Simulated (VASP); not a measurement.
All values below come from PBE GGA, VASP's PBE PAW potentials (set 64) (plane waves; VASP).

The input files of a VASP run:

**INCAR**
```
! general
SYSTEM  = Pd
PREC    = Accurate
ENCUT   = 400
LREAL   = .FALSE.
LASPH   = .TRUE.
ISYM    = 1

! electronic loop
EDIFF   = 1E-6
NELM    = 100
ALGO    = Normal
LMAXMIX = 4

! smearing
ISMEAR  = 1
SIGMA   = 0.1

! functional
GGA     = PE

! ions
ISIF    = 2

! output
LWAVE   = .FALSE.
LCHARG  = .FALSE.
```

KPOINTS:
```
Regular mesh
0
Gamma
 14 14 14
```

### POSCAR
```
Pd
1
    0.0000000000     1.9509360000     1.9695580000
    1.9617100000     0.0000000000     1.9695580000
    1.9617100000     1.9509360000     0.0000000000
Pd
1
Direct
  0.0000000000   0.0000000000   0.0000000000
```

POTCAR, in this order: Pd (PBE.64 set). Program: vasp_std.

Question: What will the output report for the number of irreducible k-points (NKPTS), number of bands (NBANDS), largest plane-wave count, number of space-group operations, FFT grid (NGX, NGY, NGZ)?

Answer: 
```yaml
number of irreducible k-points (NKPTS): 428
number of bands (NBANDS): 9
largest_plane_wave_count: 290
number_of_space_group_operations: 8
FFT grid (NGX, NGY, NGZ): 18 × 18 × 18
```

The crystal is fcc Pd with its cell slightly strained to face-centred orthorhombic, which leaves 8 symmetry operations. The cell was not relaxed at this level. The run is one of a series of settings (ISYM = 1 against the base run), some of them coarse on purpose.
